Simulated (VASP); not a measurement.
A convergence study with VASP on Li2S (antifluorite): one setting is varied, all else stays as given below, so the limit is that of these other settings. Each run relaxes cell and ions from the cell shown.

```
Li2S
1.0
    0.00000     2.86000     2.86000
    2.86000     0.00000     2.86000
    2.86000     2.86000     0.00000
Li S
2 1
Direct
  0.25000   0.25000   0.25000
  0.75000   0.75000   0.75000
  0.00000   0.00000   0.00000
```

All values below come from PBE GGA, VASP's PBE PAW potentials (set 64) (plane waves; VASP). The tightest run used: 700 eV cut-off, 11×11×11 Γ-centred mesh, Gaussian smearing of 0.050 eV, potentials Li_sv S.

Gaps are read on the run's mesh. Odd Γ-centred meshes miss the X point, where the conduction band has its minimum, so their gaps come out too wide; even ones hold it.

```csv
setting,relaxed volume (Å³/atom),E (eV/atom),gap on the mesh (eV),irreducible k-points
2×2×2 mesh,16.451,-3.8189,3.312,3
3×3×3 mesh,15.535,-3.9796,4.115,4
4×4×4 mesh,15.438,-3.9959,3.387,8
```

These are the cheaper rows. Estimate the relaxed volume and the energy at 11×11×11 mesh, and how far the last row shown lies from them.

| quantity | tightest run | last row shown is off by |
|---|---|---|
| relaxed volume (Å³/atom) | 15.418 | 0.020 |
| E (eV/atom) | -3.9986 | 0.0027 |

Left out are rungs that failed or repeat a setting and relaxations that didn't move; long series are thinned to 24 rows.

The compound is Li2S in the antifluorite structure.
